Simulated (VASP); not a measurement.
All values below come from PBE GGA, VASP's PBE PAW potentials (set 64) (plane waves; VASP 6.6.1).

A VASP calculation is set up with these files.

**POSCAR**
```
MoTe2
1
    1.7707360000    -3.0670050000     0.0000000000
    1.7707360000     3.0670050000     0.0000000000
    0.0000000000     0.0000000000    14.0451560000
Te Mo
4 2
Direct
  0.3333330000   0.6666670000   0.8790000000
  0.6666670000   0.3333330000   0.3790000000
  0.6666670000   0.3333330000   0.1210000000
  0.3333330000   0.6666670000   0.6210000000
  0.3333330000   0.6666670000   0.2500000000
  0.6666670000   0.3333330000   0.7500000000
```

**INCAR**
```
LREAL = .False.
ENCUT = 300
EDIFF = 1E-6
PREC = Accurate
GGA = PE   ! PBE
LWAVE = .False.
LCHARG = .False.
LMAXMIX = 4   ! l cut-off of mixed one-centre charges
LASPH = .True.   ! aspherical one-centre terms
EDIFFG = -0.01
NSW = 50
SYSTEM = MoTe2
ISMEAR = -1   ! Fermi-Dirac
ISIF = 3
IBRION = 2
NELM = 100
SIGMA = 0.05   ! width (eV)
ALGO = Normal   ! blocked Davidson
```

KPOINTS:
```
Automatic mesh
0
gamma
7 7 2
```

POTCAR, in this order: Te Mo_sv (PBE.64 set). Program: vasp_std.

The run wrote:

OSZICAR:
```
...
   7 F= -.36045658E+02 E0= -.36045653E+02  d E =-.415607E-02
       N       E                     dE             d eps       ncg     rms          rms(c)
DAV:   1    -0.361978350705E+02   -0.15218E+00   -0.50675E+00  1008   0.142E+01    0.311E+00
DAV:   2    -0.361202880195E+02    0.77547E-01   -0.14418E+00  1213   0.582E+00    0.240E+00
DAV:   3    -0.360601128631E+02    0.60175E-01   -0.30732E-01  1096   0.221E+00    0.530E-01
DAV:   4    -0.360557488332E+02    0.43640E-02   -0.40510E-02  1098   0.857E-01    0.548E-01
DAV:   5    -0.360545712264E+02    0.11776E-02   -0.43202E-03  1259   0.332E-01    0.540E-01
DAV:   6    -0.360545631708E+02    0.80556E-05   -0.51908E-04  1207   0.974E-02    0.303E-01
DAV:   7    -0.360546086007E+02   -0.45430E-04   -0.13813E-04  1135   0.480E-02    0.121E-01
DAV:   8    -0.360546104582E+02   -0.18576E-05   -0.11989E-05  1004   0.139E-02    0.697E-02
DAV:   9    -0.360546113277E+02   -0.86947E-06   -0.14326E-06   823   0.535E-03
   8 F= -.36054611E+02 E0= -.36054608E+02  d E =-.131093E-01
       N       E                     dE             d eps       ncg     rms          rms(c)
DAV:   1    -0.366186603014E+02   -0.56405E+00   -0.19691E+01  1008   0.278E+01    0.632E+00
DAV:   2    -0.363376205464E+02    0.28104E+00   -0.60710E+00  1227   0.118E+01    0.481E+00
DAV:   3    -0.360813709935E+02    0.25625E+00   -0.12929E+00  1103   0.452E+00    0.105E+00
DAV:   4    -0.360650141968E+02    0.16357E-01   -0.15930E-01  1099   0.165E+00    0.111E+00
DAV:   5    -0.360592638852E+02    0.57503E-02   -0.18554E-02  1274   0.674E-01    0.109E+00
DAV:   6    -0.360589361314E+02    0.32775E-03   -0.32203E-03  1175   0.237E-01    0.617E-01
DAV:   7    -0.360590923101E+02   -0.15618E-03   -0.55899E-04  1177   0.924E-02    0.240E-01
DAV:   8    -0.360591061144E+02   -0.13804E-04   -0.59498E-05  1019   0.302E-02    0.126E-01
DAV:   9    -0.360591126618E+02   -0.65473E-05   -0.15262E-05  1082   0.153E-02    0.594E-02
DAV:  10    -0.360591149621E+02   -0.23003E-05   -0.29362E-06   953   0.689E-03    0.301E-02
DAV:  11    -0.360591158421E+02   -0.87994E-06   -0.46466E-07   653   0.318E-03
   9 F= -.36059116E+02 E0= -.36059114E+02  d E =-.176139E-01
       N       E                     dE             d eps       ncg     rms          rms(c)
DAV:   1    -0.360985689938E+02   -0.39454E-01   -0.14326E+00  1008   0.744E+00    0.157E+00
DAV:   2    -0.360752356721E+02    0.23333E-01   -0.35294E-01  1174   0.287E+00    0.118E+00
DAV:   3    -0.360612082543E+02    0.14027E-01   -0.78924E-02  1086   0.111E+00    0.297E-01
DAV:   4    -0.360596841205E+02    0.15241E-02   -0.10977E-02  1042   0.476E-01    0.265E-01
DAV:   5    -0.360595453139E+02    0.13881E-03   -0.98598E-04  1227   0.158E-01    0.268E-01
DAV:   6    -0.360595469473E+02   -0.16334E-05   -0.91466E-05  1190   0.451E-02    0.152E-01
DAV:   7    -0.360595355573E+02    0.11390E-04   -0.83863E-05  1093   0.362E-02    0.603E-02
DAV:   8    -0.360595358300E+02   -0.27270E-06   -0.61773E-06  1081   0.105E-02
  10 F= -.36059536E+02 E0= -.36059534E+02  d E =-.180338E-01
       N       E                     dE             d eps       ncg     rms          rms(c)
DAV:   1    -0.360672730645E+02   -0.77375E-02   -0.66777E-01   992   0.500E+00    0.115E+00
DAV:   2    -0.360619442016E+02    0.53289E-02   -0.44046E-02  1181   0.116E+00    0.285E-01
DAV:   3    -0.360603343622E+02    0.16098E-02   -0.15384E-02  1147   0.464E-01    0.376E-01
DAV:   4    -0.360597369026E+02    0.59746E-03   -0.25026E-03  1222   0.233E-01    0.115E-01
DAV:   5    -0.360596027658E+02    0.13414E-03   -0.10837E-03  1141   0.188E-01    0.802E-02
DAV:   6    -0.360596124383E+02   -0.96726E-05   -0.61316E-05  1195   0.410E-02    0.192E-02
DAV:   7    -0.360596265105E+02   -0.14072E-04   -0.15826E-05  1118   0.158E-02    0.819E-03
DAV:   8    -0.360596303684E+02   -0.38579E-05   -0.78588E-07   622   0.477E-03    0.293E-03
DAV:   9    -0.360596302165E+02    0.15192E-06   -0.33046E-07   573   0.318E-03
  11 F= -.36059630E+02 E0= -.36059629E+02  d E =-.943865E-04
       N       E                     dE             d eps       ncg     rms          rms(c)
DAV:   1    -0.360623568475E+02   -0.27265E-02   -0.15550E-01   992   0.242E+00    0.538E-01
DAV:   2    -0.360611453806E+02    0.12115E-02   -0.10380E-02  1173   0.562E-01    0.140E-01
DAV:   3    -0.360607583295E+02    0.38705E-03   -0.36861E-03  1139   0.226E-01    0.185E-01
DAV:   4    -0.360606257720E+02    0.13256E-03   -0.58973E-04  1208   0.113E-01    0.582E-02
DAV:   5    -0.360605622241E+02    0.63548E-04   -0.26268E-04  1147   0.925E-02    0.392E-02
DAV:   6    -0.360605523105E+02    0.99136E-05   -0.13925E-05  1150   0.198E-02    0.991E-03
DAV:   7    -0.360605446036E+02    0.77070E-05   -0.40123E-06   948   0.782E-03    0.493E-03
DAV:   8    -0.360605426037E+02    0.19999E-05   -0.28441E-07   545   0.272E-03    0.130E-03
DAV:   9    -0.360605426752E+02   -0.71475E-07   -0.77309E-08   524   0.152E-03
  12 F= -.36060543E+02 E0= -.36060541E+02  d E =-.100685E-02
       N       E                     dE             d eps       ncg     rms          rms(c)
DAV:   1    -0.360605441813E+02   -0.15776E-05   -0.88103E-05   992   0.575E-02    0.130E-02
DAV:   2    -0.360605439611E+02    0.22019E-06   -0.58986E-06   954   0.134E-02
  13 F= -.36060544E+02 E0= -.36060542E+02  d E =-.100813E-02
       N       E                     dE             d eps       ncg     rms          rms(c)
DAV:   1    -0.360606164713E+02   -0.72290E-04   -0.11308E-02   992   0.652E-01    0.146E-01
DAV:   2    -0.360605254420E+02    0.91029E-04   -0.77130E-04  1173   0.154E-01    0.381E-02
DAV:   3    -0.360604948069E+02    0.30635E-04   -0.27991E-04  1139   0.624E-02    0.509E-02
DAV:   4    -0.360604861959E+02    0.86111E-05   -0.43701E-05  1222   0.308E-02    0.161E-02
DAV:   5    -0.360604770742E+02    0.91217E-05   -0.20459E-05  1157   0.257E-02    0.110E-02
DAV:   6    -0.360604745055E+02    0.25687E-05   -0.99857E-07   573   0.561E-03    0.347E-03
DAV:   7    -0.360604723053E+02    0.22003E-05   -0.41291E-07   496   0.272E-03    0.840E-04
DAV:   8    -0.360604719102E+02    0.39510E-06   -0.10279E-07   496   0.139E-03
  14 F= -.36060472E+02 E0= -.36060470E+02  d E =-.936080E-03
       N       E                     dE             d eps       ncg     rms          rms(c)
DAV:   1    -0.360606479906E+02   -0.17569E-03   -0.96762E-03   992   0.602E-01    0.135E-01
DAV:   2    -0.360605673419E+02    0.80649E-04   -0.64158E-04  1173   0.140E-01    0.350E-02
DAV:   3    -0.360605453447E+02    0.21997E-04   -0.22478E-04  1139   0.560E-02    0.460E-02
DAV:   4    -0.360605351140E+02    0.10231E-04   -0.36285E-05  1208   0.281E-02    0.144E-02
DAV:   5    -0.360605377317E+02   -0.26177E-05   -0.16082E-05  1124   0.230E-02    0.992E-03
DAV:   6    -0.360605396859E+02   -0.19541E-05   -0.78896E-07   538   0.496E-03    0.314E-03
DAV:   7    -0.360605416722E+02   -0.19864E-05   -0.33059E-07   496   0.249E-03    0.656E-04
DAV:   8    -0.360605419702E+02   -0.29798E-06   -0.70235E-08   496   0.121E-03
  15 F= -.36060542E+02 E0= -.36060540E+02  d E =-.100614E-02
       N       E                     dE             d eps       ncg     rms          rms(c)
DAV:   1    -0.360608850330E+02   -0.34336E-03   -0.78247E-03  1057   0.612E-01    0.120E-01
DAV:   2    -0.360607198795E+02    0.16515E-03   -0.22500E-03  1202   0.256E-01    0.723E-02
DAV:   3    -0.360606227331E+02    0.97146E-04   -0.63666E-04  1140   0.935E-02    0.397E-02
DAV:   4    -0.360606161921E+02    0.65410E-05   -0.44383E-05  1104   0.326E-02    0.157E-02
DAV:   5    -0.360606111420E+02    0.50501E-05   -0.23925E-05  1157   0.251E-02    0.167E-02
DAV:   6    -0.360606047092E+02    0.64328E-05   -0.71049E-06  1048   0.102E-02    0.311E-03
DAV:   7    -0.360606049728E+02   -0.26366E-06   -0.99198E-07   517   0.572E-03
  16 F= -.36060605E+02 E0= -.36060603E+02  d E =-.630026E-04
```

File OUTCAR:
```
------------------------ aborting loop because EDIFF is reached ----------------------------------------
  FORCE on cell =-STRESS in cart. coord.  units (eV):
  Direction    XX          YY          ZZ          XY          YZ          ZX
  --------------------------------------------------------------------------------------
  Total        0.0407226      0.0407226      0.0245126      0.0000000      0.0000000      0.0000000
  in kB        0.4008921      0.4008922      0.2413138      0.0000000      0.0000000      0.0000000
  external PRESSURE =       0.3476994 kB  Pullay stress =       0.0000000 kB
  volume of cell :      162.75
      direct lattice vectors                 reciprocal lattice vectors
     1.777223794 -3.078242191  0.000000000     0.281337669 -0.162430364  0.000000000
     1.777223794  3.078242191 -0.000000000     0.281337669  0.162430364  0.000000000
    -0.000000000  0.000000000 14.874543544     0.000000000  0.000000000  0.067228954
 POSITION                                       TOTAL-FORCE (eV/Angst)
 -----------------------------------------------------------------------------------
      1.77722      1.02608     12.96631         0.000000     -0.000000     -0.006302
      1.77722     -1.02608      5.52904         0.000000      0.000000     -0.006302
      1.77722     -1.02608      1.90823         0.000000     -0.000000      0.006302
      1.77722      1.02608      9.34550        -0.000000     -0.000000      0.006302
      1.77722      1.02608      3.71864        -0.000000     -0.000000      0.000000
      1.77722     -1.02608     11.15591         0.000000      0.000000      0.000000
 -----------------------------------------------------------------------------------
    total drift:                               -0.000000      0.001664     -0.000023
  FREE ENERGIE OF THE ION-ELECTRON SYSTEM (eV)
  ---------------------------------------------------
  free  energy   TOTEN  =       -36.0606049728 eV

  energy  without entropy=      -36.0606014626  energy(sigma->0) =      -36.06060322

 reached required accuracy - stopping structural energy minimisation
```
(Selected blocks of OUTCAR.)

**CONTCAR**
```
MoTe2
   1.00000000000000
     1.7772237937477664   -3.0782421912782905    0.0000000000000000
     1.7772237937477664    3.0782421912782905   -0.0000000000000000
    -0.0000000000000000    0.0000000000000000   14.8745435439939868
  Te              Mo
     4     2
Direct
     0.3333330000000032    0.6666669999999968    0.8717116281716056
     0.6666669999999968    0.3333330000000032    0.3717116281716056
     0.6666669999999968    0.3333330000000032    0.1282883718283944
     0.3333330000000032    0.6666669999999968    0.6282883718283944
     0.3333330000000032    0.6666669999999968    0.2500000000000000
     0.6666669999999968    0.3333330000000032    0.7500000000000000
```

File OUTCAR:
```
 val. band max:        6.9448127697   @ k =   0.0000   0.0000   0.0000

 cond. band min:       8.0422139905   @ k =   0.2857   0.1429   0.0000


 Fermi energy:         7.4627207236

 k-point     1 :       0.0000    0.0000    0.0000
  band No.  band energies     occupation
      1     -53.6975      2.00000
      2     -53.6972      2.00000
      3     -27.8663      2.00000
      4     -27.8661      2.00000
      5     -27.7622      2.00000
      6     -27.7622      2.00000
      7     -27.7622      2.00000
      8     -27.7622      2.00000
      9      -5.6509      2.00000
     10      -5.5079      2.00000
     11      -4.7648      2.00000
     12      -4.5350      2.00000
     13       1.6374      2.00000
     14       2.4123      2.00000
     15       4.4191      2.00000
     16       5.3206      2.00000
     17       5.3206      2.00000
     18       5.3271      2.00000
     19       5.3271      2.00000
     20       6.0838      2.00000
     21       6.0839      2.00000
     22       6.0983      2.00000
     23       6.0983      2.00000
     24       6.1997      2.00000
     25       6.2896      2.00000
     26       6.9448      1.99994
     27       9.9683      0.00000
     28       9.9684      0.00000
     29      10.0273      0.00000
     30      10.0274      0.00000
     31      10.2134      0.00000

 k-point     2 :       0.1429    0.0000    0.0000
  band No.  band energies     occupation
      1     -53.6962      2.00000
      2     -53.6960      2.00000
      3     -27.8615      2.00000
      4     -27.8613      2.00000
      5     -27.7840      2.00000
      6     -27.7840      2.00000
      7     -27.7673      2.00000
      8     -27.7673      2.00000
      9      -5.3790      2.00000
     10      -5.2383      2.00000
     11      -4.5697      2.00000
     12      -4.3530      2.00000
     13       1.9372      2.00000
     14       2.6993      2.00000
     15       4.2333      2.00000
     16       4.7213      2.00000
     17       4.7461      2.00000
...
```

At this cut-off the stress carries a Pulay error, which pulls relaxed volumes low. Energy and stress use the plane-wave basis of the starting cell. Unless said otherwise, spin-orbit coupling is left out, though it shifts the bands of the heavy elements here.

The structure is a typed crystal of layered 2H-MoTe2. This run relaxes it. Plain PBE lacks the dispersion forces that hold the layers together, so the relaxed spacing between layers, and with it c, comes out too long. The band edges are the extremes on the 7 × 7 × 2 mesh, which misses the K point, so the true gap can be smaller. Symmetry was kept, so distortions that lower it aren't found. The run is one of a series of settings (EDIFFG = -0.01, IBRION = 2, ISIF = 3, NSW = 50 against the base run), some of them coarse on purpose.
